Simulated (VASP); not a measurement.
# PbO (Litharge): the band gap up a ladder of functionals, part 4 of 9

Aim: the band gap of PbO (Litharge) at many levels of theory on one cell, with the cost of each. LASPH is on for some levels and off for others; the table marks which. The start is a cell from a database of measured crystal structures.

VASP 6.6.1, plane waves and PAW; the level of theory is named at each step.

Still holding for the runs below: Spin-orbit coupling is off here; it can split and shift levels that hold much weight on Pb by tenths of an eV or more.

So far, least gap on mesh and path (eV): step 2 (bands, level LDA, k 4×4×3) 1.09; step 3 (bands, level PBEsol, k 4×4×3) 1.09; step 4 (bands, level PBE, k 4×4×3) 1.15; step 5 (bands, level r2SCAN, k 4×4×3) 1.46; step 7 (bands, level AM05, k 4×4×3) 1.16.

The database entry behind the starting cell differs from later determinations by our own check (an axis about 0.4 % long against later determinations), so it need not match the best structure at ambient conditions.

**8. Bands with SCAN, k 4×4×3**

This step: SCAN; plane waves and PAW (Pb_d, O) (VASP 6.6.1).

SCAN adds the kinetic-energy density; it is numerically more delicate than r2SCAN.

INCAR

```
SYSTEM = PbO
PREC = Accurate
ENCUT = 520
EDIFF = 1E-06
NELM = 100
ISMEAR = 0
SIGMA = 0.02
LREAL = .FALSE.
ALGO = Normal
METAGGA = SCAN
LASPH = .TRUE.
NBANDS = 34
LORBIT = 11
LWAVE = .FALSE.
LCHARG = .FALSE.
KPAR = 4
NCORE = 2
```

POSCAR

```
PbO
1.0
    3.9900000000      0.0000000000      0.0000000000
    0.0000000000      3.9900000000      0.0000000000
    0.0000000000      0.0000000000      5.0100000000
Pb O
2 2
Direct
    0.0000000000      0.5000000000      0.2400000000
    0.5000000000      0.0000000000      0.7600000000
    0.0000000000      0.0000000000      0.0000000000
    0.5000000000      0.5000000000      0.0000000000
```

KPOINTS

```
Automatic mesh
0
Gamma
4 4 3
0 0 0
```

KPOINTS_OPT

```
Line mode
16
Line-mode
Reciprocal
  0.00000000   0.00000000   0.00000000 GAMMA
  0.00000000   0.50000000   0.00000000 X

  0.00000000   0.50000000   0.00000000 X
  0.50000000   0.50000000   0.00000000 M

  0.50000000   0.50000000   0.00000000 M
  0.00000000   0.00000000   0.00000000 GAMMA

  0.00000000   0.00000000   0.00000000 GAMMA
  0.00000000   0.00000000   0.50000000 Z

  0.00000000   0.00000000   0.50000000 Z
  0.00000000   0.50000000   0.50000000 R

  0.00000000   0.50000000   0.50000000 R
  0.50000000   0.50000000   0.50000000 A

  0.50000000   0.50000000   0.50000000 A
  0.00000000   0.00000000   0.50000000 Z

  0.00000000   0.50000000   0.00000000 X
  0.00000000   0.50000000   0.50000000 R

  0.50000000   0.50000000   0.00000000 M
  0.50000000   0.50000000   0.50000000 A
```

Potentials, in the order of the species: Pb_d and O (PBE family, release 64).

Run with:

```sh
$ mpirun -np 8 vasp_std
```

Numbers of over 12 decimals in the logs are rounded to 6 here.

Log:

```text
[... set-up lines as in an earlier step ...]
 entering main loop
       N       E                     dE             d eps       ncg     rms          rms(c)
DAV:   1     0.322179520121E+03    0.32218E+03   -0.19288E+04   816   0.142E+03
DAV:   2    -0.125750737329E+03   -0.44793E+03   -0.41844E+03   848   0.398E+02
DAV:   3    -0.181414548682E+03   -0.55664E+02   -0.54035E+02   996   0.156E+02
DAV:   4    -0.183905030543E+03   -0.24905E+01   -0.24810E+01  1016   0.337E+01
[...]
DAV:  14    -0.168552773909E+03    0.22114E-04   -0.10870E-05  1132   0.262E-02    0.402E-03
DAV:  15    -0.168552749981E+03    0.23927E-04   -0.23276E-06   734   0.112E-02    0.154E-03
DAV:  16    -0.168552749538E+03    0.44317E-06   -0.19021E-07   438   0.431E-03
   1 F= -.16855275E+03 E0= -.16855275E+03  d E =-.751170E-25
 Start KPOINTS_OPT (optional k-point list driver)
k-point batch [1-12\144]
       N       E                     dE             ncg
DAV:   1     0.271007267131E+04   -0.12553E+04      816
DAV:   2    -0.251502248842E+04   -0.52251E+04      832
DAV:   3    -0.316232335084E+04   -0.64730E+03      952
DAV:   4    -0.319227053695E+04   -0.29947E+02      998
DAV:   5    -0.319326597049E+04   -0.99543E+00     1088
DAV:   6    -0.319330534296E+04   -0.39372E-01     1126
DAV:   7    -0.319330658959E+04   -0.12466E-02     1136
DAV:   8    -0.319330659574E+04   -0.61523E-05     1044
DAV:   9    -0.319330659585E+04   -0.10774E-06      664
[...]
k-point batch [133-144\144]
       N       E                     dE             ncg
DAV:   1     0.253648001112E+04   -0.14543E+05      816
DAV:   2    -0.255156085915E+04   -0.50880E+04      848
DAV:   3    -0.318623645373E+04   -0.63468E+03     1002
DAV:   4    -0.321262037275E+04   -0.26384E+02     1000
DAV:   5    -0.321354047194E+04   -0.92010E+00     1142
DAV:   6    -0.321356879136E+04   -0.28319E-01     1070
DAV:   7    -0.321357000572E+04   -0.12144E-02     1192
DAV:   8    -0.321357001211E+04   -0.63938E-05      982
DAV:   9    -0.321357001225E+04   -0.14422E-06      720
```

Elapsed: 2.1 min, on 8 MPI ranks of AMD EPYC 7R43, shared host; peak memory 1.2 GiB; 16 min of CPU time.

From OUTCAR (step 8):

```text
  Total       -0.1632384     -0.1632384     -0.3388619      0.0000000     -0.0000000      0.0000000
  in kB       -3.2790596     -3.2790596     -6.8069078      0.0000000     -0.0000000      0.0000000
  external PRESSURE =      -4.4550090 kB  Pullay stress =       0.0000000 kB

 POSITION                                       TOTAL-FORCE (eV/Angst)
 -----------------------------------------------------------------------------------
      0.00000      1.99500      1.20240         0.000000      0.000000     -0.238101
      1.99500      0.00000      3.80760        -0.000000      0.000000      0.238101
      0.00000      0.00000      0.00000         0.000000     -0.000000      0.000000
      1.99500      1.99500      0.00000         0.000000      0.000000      0.000000
 -----------------------------------------------------------------------------------
    total drift:                                0.000000      0.000000      0.000000

  FREE ENERGIE OF THE ION-ELECTRON SYSTEM (eV)
  ---------------------------------------------------
  free  energy   TOTEN  =      -168.5527495382 eV

  energy  without entropy=     -168.5527495382  energy(sigma->0) =     -168.55274954

[... 2 parts as in an earlier step ...]

[... 1 further part left out ...]
[key lines of the parts left out:]
E-fermi :   4.9315
```

The electronic bands at the labelled points (eV, zero at the valence-band top; v1 is the highest filled band, c1 the lowest empty one):

```
          point     v4     v3     v2     v1    c1    c2    c3    c4
              Γ  -1.77  -1.71  -1.71   0.00  2.67  5.69  5.69  5.88
0.53 of the way  -2.60  -2.17  -2.03  -0.32  3.64  3.85  5.78  6.06
              X  -3.06  -3.06  -1.72  -1.72  3.56  3.56  6.78  6.78
0.47 of the way  -2.31  -2.31  -1.51  -1.51  2.75  2.75  5.66  5.66
              M  -1.74  -1.74  -1.08  -1.08  1.25  1.25  5.48  5.48
0.47 of the way  -2.87  -2.87  -1.28  -0.64  2.99  3.44  4.96  5.52
              Γ  -1.77  -1.71  -1.71   0.00  2.67  5.69  5.69  5.88
0.47 of the way  -1.79  -1.72  -1.72  -0.33  2.34  4.69  4.69  5.33
              Z  -1.81  -1.74  -1.74  -1.01  2.25  4.04  4.04  4.45
0.53 of the way  -2.46  -2.19  -1.18  -1.00  2.39  3.44  4.77  6.94
              R  -3.02  -3.02  -1.05  -1.05  3.23  3.23  6.40  6.40
0.47 of the way  -1.87  -1.87  -1.49  -1.49  3.56  3.56  4.85  4.85
              A  -2.33  -2.33  -1.08  -1.08  3.56  3.56  4.98  4.98
0.53 of the way  -2.99  -1.60  -1.33  -1.09  2.54  3.82  3.96  6.79
              Z  -1.81  -1.74  -1.74  -1.01  2.25  4.04  4.04  4.45
      jump to X  -3.06  -3.06  -1.72  -1.72  3.56  3.56  6.78  6.78
0.47 of the way  -3.04  -3.04  -1.38  -1.38  3.41  3.41  6.60  6.60
              R  -3.02  -3.02  -1.05  -1.05  3.23  3.23  6.40  6.40
      jump to M  -1.74  -1.74  -1.08  -1.08  1.25  1.25  5.48  5.48
0.47 of the way  -2.02  -2.02  -1.08  -1.08  2.01  2.01  5.76  5.76
              A  -2.33  -2.33  -1.08  -1.08  3.56  3.56  4.98  4.98
```

Of the projections kept (Pb, O), the largest for each band there, as a share of the weight inside these atoms' spheres; weight between the spheres isn't counted:

```
point       v4       v3      v2      v1       c1       c2       c3       c4
    Γ   O 0.93   O 0.91  O 0.91  O 0.60  Pb 0.83  Pb 0.67  Pb 0.67  Pb 0.97
    X   O 0.82   O 0.82  O 0.62  O 0.62  Pb 0.59  Pb 0.59  Pb 0.79  Pb 0.79
    M  Pb 0.56  Pb 0.56  O 0.97  O 0.97  Pb 0.85  Pb 0.85  Pb 0.86  Pb 0.86
    Γ   O 0.93   O 0.91  O 0.91  O 0.60  Pb 0.83  Pb 0.67  Pb 0.67  Pb 0.97
    Z   O 0.93   O 0.90  O 0.90  O 0.78  Pb 0.91  Pb 0.91  Pb 0.91  Pb 0.88
    R   O 0.82   O 0.82  O 0.69  O 0.69   O 0.56   O 0.56  Pb 0.85  Pb 0.85
```

The gap is 1.25 eV, indirect. Against LDA that is +0.16 eV; this run took 3.4 times the core time.

**9. Starting orbitals for the hybrid with PBE, k 4×4×3**

This step: PBE; plane waves and PAW (Pb_d, O) (VASP 6.6.1).

A hybrid converges badly from random orbitals, so a cheap semilocal run writes a WAVECAR on the same mesh first.

INCAR

```
SYSTEM = PbO
PREC = Accurate
ENCUT = 520
EDIFF = 1E-05
NELM = 100
ISMEAR = 0
SIGMA = 0.02
LREAL = .FALSE.
ALGO = Normal
GGA = PE
NBANDS = 26
LORBIT = 11
LWAVE = .TRUE.
LCHARG = .FALSE.
KPAR = 4
NCORE = 2
```

POSCAR is that of step 8.

KPOINTS is that of step 8.

Run with:

```sh
$ mpirun -np 8 vasp_std
```

Log:

```text
[... set-up lines as in an earlier step ...]
 entering main loop
       N       E                     dE             d eps       ncg     rms          rms(c)
DAV:   1     0.455757333360E+03    0.45576E+03   -0.20004E+04   624   0.183E+03
DAV:   2     0.383371821360E+02   -0.41742E+03   -0.40537E+03   630   0.465E+02
DAV:   3    -0.234269073099E+02   -0.61764E+02   -0.60714E+02   836   0.190E+02
DAV:   4    -0.260345266115E+02   -0.26076E+01   -0.25993E+01   724   0.403E+01
DAV:   5    -0.261027288626E+02   -0.68202E-01   -0.68136E-01   806   0.705E+00    0.124E+01
DAV:   6    -0.216340372496E+02    0.44687E+01   -0.26451E+01   944   0.424E+01    0.547E+00
DAV:   7    -0.214584036029E+02    0.17563E+00   -0.29830E+00   768   0.131E+01    0.252E+00
DAV:   8    -0.214480578804E+02    0.10346E-01   -0.63235E-01   754   0.543E+00    0.999E-01
DAV:   9    -0.214307621499E+02    0.17296E-01   -0.90705E-02  1026   0.257E+00    0.276E-01
DAV:  10    -0.214324533405E+02   -0.16912E-02   -0.14712E-02   768   0.911E-01    0.119E-01
DAV:  11    -0.214321002434E+02    0.35310E-03   -0.35241E-03  1006   0.515E-01    0.676E-02
DAV:  12    -0.214320688170E+02    0.31426E-04   -0.39356E-04   874   0.181E-01    0.392E-02
DAV:  13    -0.214320586994E+02    0.10118E-04   -0.15847E-04   758   0.101E-01    0.123E-02
DAV:  14    -0.214320551204E+02    0.35790E-05   -0.22668E-05   424   0.692E-02
   1 F= -.21432055E+02 E0= -.21432055E+02  d E =-.191794E-16
 writing wavefunctions
```

It took 6.2 s on 8 MPI ranks; peak memory 1.1 GiB; 43 s of CPU time.

OUTCAR, selected parts (step 9):

```text
   k-points           NKPTS =     12   k-points in BZ     NKDIM =     12   number of bands    NBANDS=     26

   NELECT =      40.0000    total number of electrons

 E-fermi :   5.1862

 k-point     1 :       0.0000    0.0000    0.0000
  band No.  band energies     occupation
    ...
     16       0.9223      2.00000
     17       3.4328      2.00000
     18       3.5187      2.00000
     19       3.5187      2.00000
     20       5.0764      2.00000
     21       7.4934      0.00000
     22      10.6248      0.00000
     23      10.6248      0.00000
     24      10.6801      0.00000
     25      11.7043      0.00000
    ...

  Total        1.7447232      1.7447232      1.1485796      0.0000000     -0.0000000      0.0000000
  in kB       35.0472212     35.0472212     23.0721553      0.0000000     -0.0000000      0.0000000
  external PRESSURE =      31.0555326 kB  Pullay stress =       0.0000000 kB

 POSITION                                       TOTAL-FORCE (eV/Angst)
 -----------------------------------------------------------------------------------
      0.00000      1.99500      1.20240        -0.000000     -0.000000      0.028600
      1.99500      0.00000      3.80760         0.000000     -0.000000     -0.028600
      0.00000      0.00000      0.00000        -0.000000     -0.000000      0.000000
      1.99500      1.99500      0.00000        -0.000000      0.000000      0.000000
 -----------------------------------------------------------------------------------
    total drift:                                0.000000      0.000000      0.000000

  FREE ENERGIE OF THE ION-ELECTRON SYSTEM (eV)
  ---------------------------------------------------
  free  energy   TOTEN  =       -21.4320551204 eV

  energy  without entropy=      -21.4320551204  energy(sigma->0) =      -21.43205512

[... 8 parts as in an earlier step ...]

[... 8 further parts left out ...]
```

The gap is read on the k-mesh alone, so it is an upper bound where the band edges lie off the mesh, and a coarse mesh can show a gap where there is none.

A gap read on the k-mesh alone can miss the band edges.

This step gave:

```
SCF cycles                     : 14
bands                          : 26
free energy (TOTEN)            : -21.43 eV
Fermi energy                   : 5.186 eV
pressure                       : 3.106 GPa
valence top at k               : 0, 0, 0
gap on the k-mesh              : 1.157 eV
least direct gap on the k-mesh : 2.107 eV
```

**10. Bands with HSE06, k 4×4×3**

This step: HSE06; plane waves and PAW (Pb_d, O) (VASP 6.6.1).

HSE06 mixes in a quarter of exact exchange at short range, at far higher cost; in semiconductors this cures much of the gap error, while metals seldom gain.

INCAR

```
SYSTEM = PbO
PREC = Accurate
ENCUT = 520
EDIFF = 1E-06
NELM = 100
ISMEAR = 0
SIGMA = 0.02
LREAL = .FALSE.
ALGO = Normal
LHFCALC = .TRUE.
AEXX = 0.25
GGA = PE
HFSCREEN = 0.2
LASPH = .TRUE.
NBANDS = 26
PRECFOCK = Fast
LORBIT = 11
LWAVE = .FALSE.
LCHARG = .FALSE.
KPAR = 4
```

POSCAR is that of step 9.

KPOINTS is that of step 9.

KPOINTS_OPT, as its differences from that of step 8:

```diff
@@ -1,3 +1,3 @@
 Line mode
-16
+6
 Line-mode
```

The WAVECAR or CHGCAR of an earlier step is read.

Run with:

```sh
$ mpirun -np 8 vasp_std
```

Log:

```text
[banner, memory and clock lines left out]
running    8 mpi-ranks, on    1 nodes
[...]
|                                                                             |
|           W    W    AA    RRRRR   N    N  II  N    N   GGGG   !!!           |
|           W    W   A  A   R    R  NN   N  II  NN   N  G    G  !!!           |
|           W    W  A    A  R    R  N N  N  II  N N  N  G       !!!           |
|           W WW W  AAAAAA  RRRRR   N  N N  II  N  N N  G  GGG   !            |
|           WW  WW  A    A  R   R   N   NN  II  N   NN  G    G                |
|           W    W  A    A  R    R  N    N  II  N    N   GGGG   !!!           |
|                                                                             |
|     For optimal performance we recommend to set                             |
|       NCORE = 2 up to number-of-cores-per-socket                            |
|     NCORE specifies how many cores store one orbital (NPAR=cpu/NCORE).      |
|     This setting can greatly improve the performance of VASP for DFT.       |
[...]
1 F= -.26518765E+02 E0= -.26518765E+02  d E =-.286750E-24
 Start KPOINTS_OPT (optional k-point list driver)
k-point batch [1-12\54]
       N       E                     dE             ncg
DAV:   1     0.271442880277E+04   -0.71474E+04      624
DAV:   2    -0.285780185998E+04   -0.55722E+04      632
DAV:   3    -0.363746722430E+04   -0.77967E+03      790
DAV:   4    -0.370094612951E+04   -0.63479E+02      722
DAV:   5    -0.370298171009E+04   -0.20356E+01      888
DAV:   6    -0.370305341088E+04   -0.71701E-01      848
DAV:   7    -0.370305597171E+04   -0.25608E-02      896
DAV:   8    -0.370305606850E+04   -0.96792E-04      856
DAV:   9    -0.370305606939E+04   -0.88530E-06      600
[...]
k-point batch [49-54\54]
       N       E                     dE             ncg
DAV:   1     0.825562513521E+04   -0.72285E+04      312
DAV:   2     0.550976396826E+04   -0.27459E+04      324
DAV:   3     0.514792324232E+04   -0.36184E+03      370
DAV:   4     0.511355804425E+04   -0.34365E+02      358
DAV:   5     0.511194056704E+04   -0.16175E+01      402
DAV:   6     0.511188222076E+04   -0.58346E-01      396
DAV:   7     0.511188052447E+04   -0.16963E-02      412
DAV:   8     0.511188044441E+04   -0.80058E-04      414
DAV:   9     0.511188044372E+04   -0.68898E-06      276
```

The job ended after 12 min (8 MPI ranks; peak memory 2.2 GiB; 1.6 h of CPU time).

OUTCAR, selected parts (step 10):

```text
 POSITION                                       TOTAL-FORCE (eV/Angst)
 -----------------------------------------------------------------------------------
      0.00000      1.99500      1.20240        -0.000000     -0.000000     -0.590393
      1.99500      0.00000      3.80760         0.000000     -0.000000      0.590393
      0.00000      0.00000      0.00000        -0.000000     -0.000000      0.000000
      1.99500      1.99500      0.00000        -0.000000      0.000000      0.000000
 -----------------------------------------------------------------------------------
    total drift:                                0.000004      0.000002      0.000000

  FREE ENERGIE OF THE ION-ELECTRON SYSTEM (eV)
  ---------------------------------------------------
  free  energy   TOTEN  =       -26.5187651789 eV

  energy  without entropy=      -26.5187651789  energy(sigma->0) =      -26.51876518

[... 1 part as in an earlier step ...]

[... 2 further parts left out ...]
[key lines of the parts left out:]
E-fermi :   4.6956
```

The k-mesh is coarse for exact exchange; levels may shift by about 0.1 eV on a finer one.

The electronic bands at the labelled points (eV, zero at the valence-band top; v1 is the highest filled band, c1 the lowest empty one):

```
          point     v4     v3     v2     v1    c1    c2    c3    c4
              Γ  -2.16  -2.07  -2.07   0.00  3.29  6.52  6.52  6.58
0.60 of the way  -3.04  -2.68  -2.45  -0.54  4.19  4.62  6.63  7.03
              X  -3.51  -3.51  -1.91  -1.91  4.25  4.25  7.72  7.72
0.40 of the way  -2.74  -2.74  -1.78  -1.78  3.61  3.61  6.54  6.54
              M  -1.84  -1.84  -1.40  -1.40  1.83  1.83  6.16  6.16
0.40 of the way  -3.03  -2.93  -1.57  -0.92  3.23  3.75  5.82  6.46
              Γ  -2.16  -2.07  -2.07   0.00  3.29  6.52  6.52  6.58
0.40 of the way  -2.18  -2.08  -2.08  -0.29  3.02  5.65  5.65  6.18
              Z  -2.21  -2.09  -2.09  -1.23  2.89  4.81  4.81  5.06
0.40 of the way  -2.59  -2.37  -1.48  -1.20  3.15  3.72  5.24  7.15
              R  -3.48  -3.48  -1.21  -1.21  3.90  3.90  7.29  7.29
0.40 of the way  -2.44  -2.44  -1.54  -1.54  4.17  4.17  5.82  5.82
              A  -2.48  -2.48  -1.41  -1.41  4.19  4.19  5.77  5.77
0.40 of the way  -2.77  -1.98  -1.57  -1.47  3.62  4.39  4.98  6.86
              Z  -2.21  -2.09  -2.09  -1.23  2.89  4.81  4.81  5.06
      jump to X  -3.51  -3.51  -1.91  -1.91  4.25  4.25  7.72  7.72
0.40 of the way  -3.50  -3.50  -1.63  -1.63  4.12  4.12  7.56  7.56
              R  -3.48  -3.48  -1.21  -1.21  3.90  3.90  7.29  7.29
      jump to M  -1.84  -1.84  -1.40  -1.40  1.83  1.83  6.16  6.16
0.40 of the way  -2.08  -2.08  -1.40  -1.40  2.41  2.41  6.44  6.44
              A  -2.48  -2.48  -1.41  -1.41  4.19  4.19  5.77  5.77
```

Of the projections kept (Pb, O), the largest for each band there, as a share of the weight inside these atoms' spheres; weight between the spheres isn't counted:

```
point       v4       v3      v2      v1       c1       c2       c3       c4
    Γ   O 0.93   O 0.91  O 0.91  O 0.56  Pb 0.83  Pb 0.68  Pb 0.68  Pb 0.97
    X   O 0.82   O 0.82  O 0.60  O 0.60  Pb 0.62  Pb 0.62  Pb 0.80  Pb 0.80
    M  Pb 0.59  Pb 0.59  O 0.97  O 0.97  Pb 0.85  Pb 0.85  Pb 0.88  Pb 0.88
    Γ   O 0.93   O 0.91  O 0.91  O 0.56  Pb 0.83  Pb 0.68  Pb 0.68  Pb 0.97
    Z   O 0.93   O 0.90  O 0.90  O 0.77  Pb 0.93  Pb 0.93  Pb 0.93  Pb 0.87
    R   O 0.83   O 0.83  O 0.66  O 0.66   O 0.54   O 0.54  Pb 0.86  Pb 0.86
```

The gap is 1.83 eV, indirect, from Γ to M. Against LDA that is +0.74 eV; this run took 20 times the core time, on fewer points of the path.

(Part 4 of 9 ends here.)

[Lines on the potential files, build, host, timing and source positions are cut from VASP's logs without a mark.]

[Logs are printed without paths, hosts, clocks, repeated set-up lines and the standing remarks that a program may print on its own settings, such as how far it seeks lower states.]

[Hosts, paths, dates, database ids (printed as entryN), source tags and the programs' standing remarks are cut or masked in the printed files.]

[A measured line is paired with the nearest computed mode of its activity, which favours agreement.]

[In band tables of VASP the shares of atoms and orbitals are scaled to a sum of 1 inside the atoms' spheres.]
